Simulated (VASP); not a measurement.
Method: PBE GGA, VASP's PBE PAW potentials (set 64) (plane waves; VASP).

A VASP calculation is set up with these files.

INCAR:
```
SYSTEM = Ni3Al(100) slab
PREC = Normal
ENCUT = 400
EDIFF = 1E-5
NELM = 100
ALGO = Normal
LREAL = .FALSE.
LASPH = .TRUE.
ISMEAR = 1
SIGMA = 0.1
GGA = PE
LMAXMIX = 4
ISPIN = 2
MAGMOM = 0.5 0.5 0.5 0.5 0.5 0.5 0.5 0.5 0.5 0.5 0.5 0.5 0.0 0.0 0.0 0.0
LORBIT = 10
LWAVE = .TRUE.
LCHARG = .FALSE.
NELMIN = 4
LDIPOL = .TRUE.
IDIPOL = 3
DIPOL = 0.5 0.5 0.5
IBRION = 2
ISIF = 2
NSW = 120
EDIFFG = -0.03
```

### POSCAR
```
Ni3Al(100) slab
1
    3.5669017113     0.0000000000     0.0000000000
    0.0000000000     3.5669017113     0.0000000000
    0.0000000000     0.0000000000    29.2545888257
Ni Al
12 4
Direct
  0.0000000000   0.5000000000   0.2872222029
  0.5000000000   1.0000000000   0.2872222029
  0.5000000000   0.5000000000   0.3468716422
  0.0000000000   0.5000000000   0.4084673705
  0.5000000000   1.0000000000   0.4084673705
  0.5000000000   0.5000000000   0.4695021679
  0.0000000000   0.5000000000   0.5304669487
  0.5000000000   1.0000000000   0.5304669487
  0.5000000000   0.5000000000   0.5915999527
  0.0000000000   0.5000000000   0.6526988481
  0.5000000000   1.0000000000   0.6526988481
  0.5000000000   0.5000000000   0.7129163357
  0.0000000000   1.0000000000   0.3471926603
  0.0000000000   1.0000000000   0.4696792357
  0.0000000000   1.0000000000   0.5914818093
  1.0000000000   1.0000000000   0.7130454560
```

**KPOINTS**
```
Automatic mesh
0
Gamma
8 8 1
0 0 0
```

POTCAR, in this order: Ni Al (PBE.64 set). Program: vasp_std.

Question: Estimate the energy per atom (σ→0), cell moment, band gap (on the k-mesh).

Answer: 
energy per atom (σ→0): -5263 meV/atom
cell moment: 2.65 μB
band gap (on the k-mesh): none (metal, semimetal or under 0.01 eV)

### OSZICAR
```
...
DAV:   2    -0.842166657911E+02   -0.29790E-02   -0.11587E-02  7850   0.146E+00    0.712E-01
DAV:   3    -0.842145456855E+02    0.21201E-02   -0.23521E-02  6888   0.162E+00    0.533E-01
DAV:   4    -0.842135994057E+02    0.94628E-03   -0.45324E-03  7322   0.672E-01    0.866E-02
DAV:   5    -0.842137840829E+02   -0.18468E-03   -0.50993E-04  7192   0.332E-01    0.101E-01
DAV:   6    -0.842137908835E+02   -0.68006E-05   -0.13415E-04  5516   0.173E-01    0.902E-02
DAV:   7    -0.842137689440E+02    0.21940E-04   -0.11259E-04  5064   0.163E-01    0.487E-02
DAV:   8    -0.842137770704E+02   -0.81263E-05   -0.72112E-05  3550   0.137E-01
   8 F= -.84213777E+02 E0= -.84213628E+02  d E =-.335846E-03  mag=     2.6475
```

The cell is a thin slab with vacuum, built from Ni3Al (L1_2): (100) face.
